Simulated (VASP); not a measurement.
Computed with PBE GGA, VASP's PBE PAW potentials (set 64) (plane waves; VASP).

A VASP calculation is set up with these files.

### POSCAR
```
GaIn7As8
1.0
  0.0000000000   6.1366510676   6.1366510676
  6.1366510676   0.0000000000   6.1366510676
  6.1366510676   6.1366510676   0.0000000000
Ga As In
1 8 7
Cartesian
  0.0000000000   0.0000000000   0.0000000000
  1.4734431403   1.4734431403   1.4734431403
  4.6632079267   4.6632079267   1.4734431403
  4.6632079267   1.4734431403   4.6632079267
  7.6703153715   4.6029867637   4.6029867637
  1.4734431403   4.6632079267   4.6632079267
  4.6029867637   7.6703153715   4.6029867637
  4.6029867637   4.6029867637   7.6703153715
  7.6703153715   7.6703153715   7.6703153715
  3.0683255338   3.0683255338   0.0026404488
  3.0683255338   0.0026404488   3.0683255338
  6.1340106188   3.0683255338   3.0683255338
  0.0026404488   3.0683255338   3.0683255338
  3.0683255338   6.1340106188   3.0683255338
  3.0683255338   3.0683255338   6.1340106188
  6.1366510676   6.1366510676   6.1366510676
```

KPOINTS:
```
Automatic mesh
0
Gamma
4 4 4
0 0 0
```

**INCAR**
```
SYSTEM = GaIn7As8
PREC = Accurate
ENCUT = 400
EDIFF = 1E-6
NELM = 100
ALGO = Normal
LREAL = Auto
LASPH = .TRUE.
ISMEAR = 1
SIGMA = 0.1
GGA = PE
LMAXMIX = 4
LWAVE = .FALSE.
LCHARG = .FALSE.
IBRION = 2
ISIF = 3
NSW = 60
EDIFFG = -0.02
```

POTCAR, in this order: Ga_d As In_d (PBE.64 set). Program: vasp_std.

The resulting files:

OSZICAR:
```
       N       E                     dE             d eps       ncg     rms          rms(c)
DAV:   1     0.139124109016E+04    0.13912E+04   -0.53815E+04  1424   0.160E+03
DAV:   2     0.169767690945E+03   -0.12215E+04   -0.11878E+04  1408   0.451E+02
DAV:   3    -0.464283334008E+02   -0.21620E+03   -0.20502E+03  1558   0.202E+02
DAV:   4    -0.630902675503E+02   -0.16662E+02   -0.16308E+02  1616   0.541E+01
DAV:   5    -0.640421452717E+02   -0.95188E+00   -0.94818E+00  1770   0.123E+01    0.132E+01
DAV:   6    -0.622435714686E+02    0.17986E+01   -0.38230E+00  1834   0.137E+01    0.628E+00
DAV:   7    -0.621232855164E+02    0.12029E+00   -0.18575E+00  2000   0.443E+00    0.188E+00
DAV:   8    -0.621311498630E+02   -0.78643E-02   -0.28863E-01  1778   0.358E+00    0.937E-01
DAV:   9    -0.621281142771E+02    0.30356E-02   -0.28699E-02  1784   0.139E+00    0.611E-01
DAV:  10    -0.621309345990E+02   -0.28203E-02   -0.77159E-03  1962   0.371E-01    0.157E-01
DAV:  11    -0.621313809593E+02   -0.44636E-03   -0.97629E-04  2192   0.150E-01    0.118E-01
DAV:  12    -0.621314143601E+02   -0.33401E-04   -0.70684E-05  1608   0.341E-02    0.154E-02
DAV:  13    -0.621314159959E+02   -0.16358E-05   -0.15087E-05  1552   0.162E-02    0.199E-02
DAV:  14    -0.621314181388E+02   -0.21429E-05   -0.48253E-06  1136   0.830E-03    0.314E-03
DAV:  15    -0.621314187292E+02   -0.59036E-06   -0.55111E-07   936   0.460E-03
   1 F= -.62131419E+02 E0= -.62131705E+02  d E =-.621314E+02
       N       E                     dE             d eps       ncg     rms          rms(c)
DAV:   1    -0.621336556250E+02   -0.22375E-02   -0.86558E-02  1928   0.215E+00    0.322E-01
DAV:   2    -0.621319606863E+02    0.16949E-02   -0.70076E-03  1928   0.679E-01    0.112E-01
DAV:   3    -0.621316622012E+02    0.29849E-03   -0.12509E-03  2096   0.282E-01    0.700E-02
DAV:   4    -0.621316681655E+02   -0.59643E-05   -0.91295E-05  1722   0.477E-02    0.543E-02
DAV:   5    -0.621316676800E+02    0.48554E-06   -0.12392E-05  1904   0.229E-02    0.212E-02
DAV:   6    -0.621316722268E+02   -0.45468E-05   -0.28111E-06  1172   0.120E-02    0.619E-03
DAV:   7    -0.621316730994E+02   -0.87258E-06   -0.10025E-06   814   0.777E-03
   2 F= -.62131673E+02 E0= -.62131944E+02  d E =-.254370E-03
```

**OUTCAR**
```
------------------------ aborting loop because EDIFF is reached ----------------------------------------
  FORCE on cell =-STRESS in cart. coord.  units (eV):
  Direction    XX          YY          ZZ          XY          YZ          ZX
  --------------------------------------------------------------------------------------
  Total        0.0345915      0.0345915      0.0345915     -0.0000000      0.0000000     -0.0000000
  in kB        0.1200697      0.1200697      0.1200697     -0.0000000      0.0000000     -0.0000000
  external PRESSURE =       0.1200697 kB  Pullay stress =       0.0000000 kB
  volume of cell :      461.58
      direct lattice vectors                 reciprocal lattice vectors
     0.000000000  6.133930901  6.133930901    -0.081513797  0.081513797  0.081513797
     6.133930901  0.000000000  6.133930901     0.081513797 -0.081513797  0.081513797
     6.133930901  6.133930901  0.000000000     0.081513797  0.081513797 -0.081513797
 POSITION                                       TOTAL-FORCE (eV/Angst)
 -----------------------------------------------------------------------------------
     12.26786     12.26786     12.26786        -0.000000     -0.000000     -0.000000
      1.47355      1.47355      1.47355         0.006112      0.006112      0.006112
      4.66038      4.66038      1.47355        -0.006112     -0.006112      0.006112
      4.66038      1.47355      4.66038        -0.006112      0.006112     -0.006112
      7.66700      4.60086      4.60086         0.001837     -0.001837     -0.001837
      1.47355      4.66038      4.66038         0.006112     -0.006112     -0.006112
      4.60086      7.66700      4.60086        -0.001837      0.001837     -0.001837
      4.60086      4.60086      7.66700        -0.001837     -0.001837      0.001837
      7.66700      7.66700      7.66700         0.001837      0.001837      0.001837
      3.06697      3.06697      0.00355        -0.000000     -0.000000      0.008739
      3.06697      0.00355      3.06697        -0.000000      0.008739     -0.000000
      6.13038      3.06697      3.06697        -0.008739     -0.000000     -0.000000
      0.00355      3.06697      3.06697         0.008739     -0.000000     -0.000000
      3.06697      6.13038      3.06697        -0.000000     -0.008739     -0.000000
      3.06697      3.06697      6.13038        -0.000000     -0.000000     -0.008739
      6.13393      6.13393      6.13393        -0.000000     -0.000000     -0.000000
 -----------------------------------------------------------------------------------
    total drift:                                0.000003      0.000003      0.000003
  FREE ENERGIE OF THE ION-ELECTRON SYSTEM (eV)
  ---------------------------------------------------
  free  energy   TOTEN  =       -62.1316730994 eV

  energy  without entropy=      -62.1324865416  energy(sigma->0) =      -62.13194425

 reached required accuracy - stopping structural energy minimisation
```
(Selected blocks of OUTCAR.)

### CONTCAR
```
GaIn7As8
   1.00000000000000
     0.0000000000000000    6.1339309007758951    6.1339309007758951
     6.1339309007758951    0.0000000000000000    6.1339309007758951
     6.1339309007758951    6.1339309007758951    0.0000000000000000
  Ga              As              In
     1     8     7
Direct
     1.0000000000000000    1.0000000000000000    1.0000000000000000
     0.1201144724201802    0.1201144724201802    0.1201144724201802
     0.1201144724201802    0.1201144724201802    0.6396565826394577
     0.1201144724201802    0.6396565826394577    0.1201144724201802
     0.1251006121600245    0.6249664626133251    0.6249664626133251
     0.6396565826394577    0.1201144724201802    0.1201144724201802
     0.6249664626133251    0.1251006121600245    0.6249664626133251
     0.6249664626133251    0.6249664626133251    0.1251006121600245
     0.6249664626133251    0.6249664626133251    0.6249664626133251
     0.0002897447906641    0.0002897447906641    0.4997102552093359
     0.0002897447906641    0.4997102552093359    0.0002897447906641
     0.0002897447906641    0.4997102552093359    0.4997102552093359
     0.4997102552093359    0.0002897447906641    0.0002897447906641
     0.4997102552093359    0.0002897447906641    0.4997102552093359
     0.4997102552093359    0.4997102552093359    0.0002897447906641
     0.5000000000000000    0.5000000000000000    0.5000000000000000
```
